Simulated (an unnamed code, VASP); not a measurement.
## TiO2: VASP beside the unnamed code

One calculation is typed for both programs; each brings its own data sets. How far apart do they land? The cell is taken from a series of runs on this material, whose earlier steps may have relaxed, scaled, displaced or heated it; both programs get it as it stands.

Program: the unnamed code. Level of theory: plane waves, with VASP 6.6.1 beside it; PBE. Results are calculated unless marked as measured.

## Step 1: The starting structure

The cell holds 3 atoms: 1 Ti and 2 O. Cell: a = 2.882 Å, b = 2.882 Å, c = 28.700 Å, α = 90.0°, β = 90.0°, γ = 120.0°. Vacuum lies along c.

## Step 2: unnamed code: zone-centre phonons, PBE, pair 1

The unnamed code runs on its PAW soft_1 files.

Second derivatives magnify differences that forces hide, and they need a tight electronic threshold.

input.yaml reads:

```yaml
crystal:
  lattice:
    - [2.8816503617, 0.0, 0.0]
    - [-1.4408251808, 2.495582418, 0.0]
    - [0.0, 0.0, 28.7]
  atoms:
    - { symbol: Ti, position: [0.3333333333, 0.6666666667, 0.3484320557] }
    - { symbol: O, position: [0.6666666667, 0.3333333333, 0.3876806237] }
    - { symbol: O, position: [0.6666666667, 0.3333333333, 0.3091834878] }
  periodic: [true, true, false]
kpoints:
  mp_grid: { grid: [12, 12, 1] }
hamiltonian:
  xc: pbe
  pseudopotentials: { kind: paw, paw: { folder: soft_1 } }
scf:
  occupations: { method: fixed }
output:
  eigenvalues: true
phonons:
  method: dfpt
```

Command:

```console
> dft run input.yaml --threads 4 --pin off --max-ram 16384MiB --backend cpu --events-out ev --progress --plain --runs-dir out
```

Numbers of over 12 decimals in the logs are rounded to 6 here.

The log of the run:

```text
Warning: crystal.symmetry: narrowed to the stabiliser of the run's FFT grids — unitary ops 12 → 6. A phonons.method: dfpt run fills in the rows of the dynamical matrix that it does not solve by its symmetry operations, which is exact only for operations that map its FFT grids onto themselves: filled in by any other, the frequencies could depend on the order in which like atoms are typed, or, by more than the grids' own error, on where the crystal sits among the grids' points. Excluded: 6 operations. The run can therefore solve more perturbations, solve them on more k-points, or both, and cost more. [rest of the remark cut]
Engine: dft, aarch64-unknown-linux-gnu
Pseudopotentials: kind: paw
Pseudopotential: Ti, paw, valence charge 12, recommended cutoff 420 eV (normal), soft_1/Ti.paw
Pseudopotential: O, paw, valence charge 6, recommended cutoff 420 eV (normal), soft_1/O.paw
Functional definition: PBE
  parameter kappa = 0.804
  parameter beta = 0.066725
  exchange = pbe_x(kappa = kappa, mu = beta*pi^2/3)
  correlation = pbe_c(beta = beta)
Crystal: 3 atoms, lattice volume = 206.393 Å³
Basis set: ecut = 420 eV, 4055 PW (Γ), exchange–correlation on 40×40×384 points (8 copies of the dense FFT grid, shifted against one another)
Bands: 16, of which v1, the nominal top of the filled ones, is band 12 counted from 1 (11 counted from 0)
Symmetry: 12 space group operations
k-points: 43 of 144 (irreducible under 2 space group operations, time reversal used)
Non-local potential: Ti, projectors of the file, l = 0: 3, l = 1: 2, l = 2: 3, l = 3: 1
Non-local potential: O, projectors of the file, l = 0: 2, l = 1: 2, l = 2: 1
PAW form: soft (Blöchl's): semilocal exchange-correlation on the pseudo side does not see the compensation charge
PAW one-centre angular grid: Ti, 590 points (default); XC on 64 Gauss nodes
PAW one-centre angular grid: O, 110 points (default); XC on 64 Gauss nodes
Initial density: superposition of atomic densities (neutral atoms: chi_scale 0, normalization atom)
Initial wavefunctions: pseudopotential atomic-orbital guess
Functional: x = pbe(κ = 0.804, μ = 0.219515), c = pbe(β = 0.066725)
SCF iter   1: F=—  HF=-3641.119511 eV  |F-HF|=—  |Δ(HF+E_count)|=         —  Δρ=9.16e-2  dr2=1.94e1  ethr=3.10e-3  ⟨swp⟩=7.3  Hψ=4300  notcnv=0  defer=42
preconditioner: auto → none  [insulator: Δε(μ)=4.608 eV  Ē_g=12.663 eV  n_scr=16 (ndim 8)  ℏωp=10.3 eV  f_vac=0.796  ε∞_Penn≈1.7]
SCF iter   2: F=—  HF=-3652.503044 eV  |F-HF|=—  |Δ(HF+E_count)|=    1.14e1  Δρ=2.79e-1  dr2=2.08e2  ethr=3.10e-3  ⟨swp⟩=6.5  Hψ=3225  notcnv=0  defer=66  recentre
SCF iter   3: F=—  HF=-3638.558230 eV  |F-HF|=—  |Δ(HF+E_count)|=    1.39e1  Δρ=5.62e-2  dr2=8.24e0  ethr=3.10e-3  ⟨swp⟩=5.3  Hψ=2790  notcnv=0  defer=52
SCF iter   4: F=—  HF=-3637.168488 eV  |F-HF|=—  |Δ(HF+E_count)|=    1.39e0  Δρ=2.11e-2  dr2=1.11e0  ethr=3.10e-3  ⟨swp⟩=3.5  Hψ=1989  notcnv=0  defer=51
SCF iter   5: F=—  HF=-3637.110276 eV  |F-HF|=—  |Δ(HF+E_count)|=   5.82e-2  Δρ=1.83e-2  dr2=8.73e-1  ethr=3.10e-3  ⟨swp⟩=3.5  Hψ=1696  notcnv=0  defer=54
SCF iter   6: F=—  HF=-3637.037020 eV  |F-HF|=—  |Δ(HF+E_count)|=   7.33e-2  Δρ=1.30e-2  dr2=4.78e-1  ethr=3.10e-3  ⟨swp⟩=3.0  Hψ=1405  notcnv=0  defer=59
SCF iter   7: F=—  HF=-3636.983756 eV  |F-HF|=—  |Δ(HF+E_count)|=   5.33e-2  Δρ=8.09e-3  dr2=1.84e-1  ethr=1.99e-3  ⟨swp⟩=2.2  Hψ=946  notcnv=0  defer=41
SCF iter   8: F=—  HF=-3636.968367 eV  |F-HF|=—  |Δ(HF+E_count)|=   1.54e-2  Δρ=1.05e-3  dr2=1.89e-3  ethr=7.66e-4  ⟨swp⟩=2.3  Hψ=1278  notcnv=0  defer=34
SCF iter   9: F=—  HF=-3636.968901 eV  |F-HF|=—  |Δ(HF+E_count)|=   5.34e-4  Δρ=1.41e-3  dr2=5.89e-3  ethr=7.87e-6  ⟨swp⟩=4.2  Hψ=1782  notcnv=0  defer=85
SCF iter  10: F=—  HF=-3636.968162 eV  |F-HF|=—  |Δ(HF+E_count)|=   7.39e-4  Δρ=6.19e-4  dr2=7.51e-4  ethr=7.87e-6  ⟨swp⟩=2.4  Hψ=1005  notcnv=0  defer=85
SCF iter  11: F=—  HF=-3636.967997 eV  |F-HF|=—  |Δ(HF+E_count)|=   1.64e-4  Δρ=1.09e-4  dr2=2.91e-5  ethr=3.13e-6  ⟨swp⟩=3.6  Hψ=1465  notcnv=0  defer=85
SCF iter  12: F=—  HF=-3636.967997 eV  |F-HF|=—  |Δ(HF+E_count)|=   4.11e-7  Δρ=3.03e-5  dr2=1.94e-6  ethr=1.21e-7  ⟨swp⟩=3.0  Hψ=1122  notcnv=0  defer=83
SCF iter  13: F=—  HF=-3636.968067 eV  |F-HF|=—  |Δ(HF+E_count)|=   6.97e-5  Δρ=5.76e-6  dr2=3.89e-8  ethr=8.06e-9  ⟨swp⟩=3.2  Hψ=1373  notcnv=0  defer=76
SCF iter  14: F=—  HF=-3636.968067 eV  |F-HF|=—  |Δ(HF+E_count)|=   2.78e-9  Δρ=2.11e-6  dr2=8.77e-9  ethr=1.62e-10  ⟨swp⟩=3.6  Hψ=1579  notcnv=0  defer=74
SCF iter  15: F=—  HF=-3636.968067 eV  |F-HF|=—  |Δ(HF+E_count)|=   1.10e-9  Δρ=1.70e-6  dr2=4.67e-9  ethr=3.65e-11  ⟨swp⟩=2.7  Hψ=1090  notcnv=0  defer=74
SCF iter  16: F=-3636.968067 eV  HF=-3636.968067 eV  |F-HF|=1.96e-11  |Δ(HF+E_count)|=   1.11e-9  Δρ=2.22e-7  dr2=9.78e-11  ethr=1.00e-12  ⟨swp⟩=16.7  Hψ=7860  notcnv=0
SCF 1 converged in 16 iterations: F = -3636.968067 eV  dr2 = 9.78e-11
  greatest PAW one-centre occupation: 0.999 electrons in one spin orbital (limit 2), on the Ti atom at site 0 (counted from 0), in its partial waves of l = 0
DFPT response loops at Γ: preconditioner auto → none (the input reference at scf.mixing.eps_inf says where Resta's filter doesn't serve); β = 0.50; Broyden in place of MSR1
SCF converged after 16 iterations
Free energy (F): -3636.968067 eV
Harris-Foulkes:  -3636.968067 eV  (|F-HF|=1.96e-11)
Internal energy: -3636.968067 eV  (E = F + TS)
E sigma→0 (E₀):  -3636.968067 eV
Fermi energy:    -8.541761 eV
--- Per-component energies (eV) ---
  E_band       = -612.645129
  E_kinetic    = 615.018356
  E_local      = -45882.075146  (includes V_loc(G=0)·N_el)
  E_nonlocal   = 162.395498
  E_hartree    = 22538.419204
  E_xc         = -259.774284
  E_vxc        = -328.690130  (∫ρ·V_xc dr)
  E_paw        = -1364.699704  (= ΣΔE_a)
  E_vpaw       = -256.133006  (= ΣTr[D̂ρ^β])
  E_aug_tail   = 0.001437  (compensation charges beyond the density's cutoff)
  E_ewald      = 20553.746573
  E_smearing   = -0.000000  (= −TS)
  E_closure    = 0.000000  (closes the sum)
  Σ components = -3636.968067   (vs F -3636.968067, Δ=0.00e0)
--- Band table (eV; the first three rows and the last of 43) ---
  k-point 0: bands = [... 8 lower, -11.4381, -10.1025, -10.1025, -8.7727, -5.3921, -4.3233, -4.3233, -4.2871]
  k-point 1: bands = [... 8 lower, -11.3526, -10.2748, -10.2079, -8.6849, -5.6199, -4.3814, -4.3196, -4.2058]
  k-point 2: bands = [... 8 lower, -11.1164, -10.6545, -10.4747, -8.5787, -6.1449, -4.4140, -4.4021, -4.0768]
  k-point 42: bands = [... 8 lower, -11.5367, -10.7653, -10.5266, -8.7513, -7.3234, -5.0004, -3.9156, -3.8435]
--- Phonons (Γ-DFPT): 6 representative perturbations + reference, on 43 of 144 k-points (Σ response iterations 32) ---
  ASR residual: 3.220e-4 → 0.000e0 eV/Å²; symmetrization residual: 7.842e-6 eV/Å²
  The last average, over the group as it would stand without the narrowing to the FFT grids, took up to 2.151e-6 eV/Å² of the zone centre's force constants
  ASR residual per site (eV/Å²): 1.27e-4 3.22e-4 2.35e-4
  Γ frequencies (cm⁻¹): -300.62 -300.62 0.00 0.00 0.00 405.10 405.10 603.30 717.84
  non-analytic LO–TO correction: not included (Born effective charges unavailable; polar crystals: no LO–TO splitting at Γ)
```

Elapsed: 49 s, on 4 threads of Arm Neoverse N1, shared host; peak memory 0.84 GiB.

(Part 1 of 3 ends here.)

[Lines on the potential files, build, host, timing and source positions are cut from VASP's logs without a mark.]

[Logs are printed without paths, hosts, clocks, repeated set-up lines and the standing remarks that a program may print on its own settings, such as how far it seeks lower states.]

[Hosts, paths, dates, database ids (printed as entryN), source tags and the programs' standing remarks are cut or masked in the printed files.]

[VASP runs that did not converge can be left out without a line of their own.]
